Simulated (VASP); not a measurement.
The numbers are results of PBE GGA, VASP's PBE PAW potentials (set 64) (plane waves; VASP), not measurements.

The input files of a VASP run:

**POSCAR**
```
MnS
6.5038380
  0.8224443782   0.4071954129   0.3972116157
  0.4112221122   0.8143909796   0.3972116157
  0.4112221122   0.4071954129   0.7944233851
Mn S
2 2
Cart
  0.0000000000   0.0000000000   0.0000000000
  0.8224443013   0.8143909027   0.7944233082
  0.4112221507   0.4071954514   0.3972116541
  1.2454479688   1.2215867602   1.1916353584
```

**KPOINTS**
```
Automatic mesh
0
Gamma
6 6 6
0 0 0
```

### INCAR
```
SYSTEM  =  MnS
PREC  =  Accurate; ENCUT  =  400; LREAL  =  .False.
LASPH  =  .True.
EDIFF  =  1E-6; NELM  =  100; ALGO  =  Normal
LMAXMIX  =  4
ISMEAR  =  0; SIGMA  =  0.05
GGA  =  PE
MAGMOM  =  5.0 -5.0 2*0.0
ISPIN  =  2
ISIF  =  2
LWAVE  =  .False.; LCHARG  =  .False.; LORBIT  =  10
```

POTCAR, in this order: Mn_pv S (PBE.64 set). Program: vasp_std.

**Question.** What will the output report for the number of irreducible k-points (NKPTS), number of bands (NBANDS), largest plane-wave count, number of space-group operations, FFT grid (NGX, NGY, NGZ)?

**Answer.** 
| Item | Result |
|---|---|
| number of irreducible k-points (NKPTS) | 112 |
| number of bands (NBANDS) | 23 |
| largest plane-wave count | 1346 |
| number of space-group operations | 1 |
| FFT grid (NGX, NGY, NGZ) | 42 × 42 × 42 |

The compound is MnS in the rock salt, AFM-II order structure. The cell is strained unequally along x, y and z and was not relaxed at this level, and one S atom is displaced from its ideal site. Together these leave only the identity as a symmetry operation.
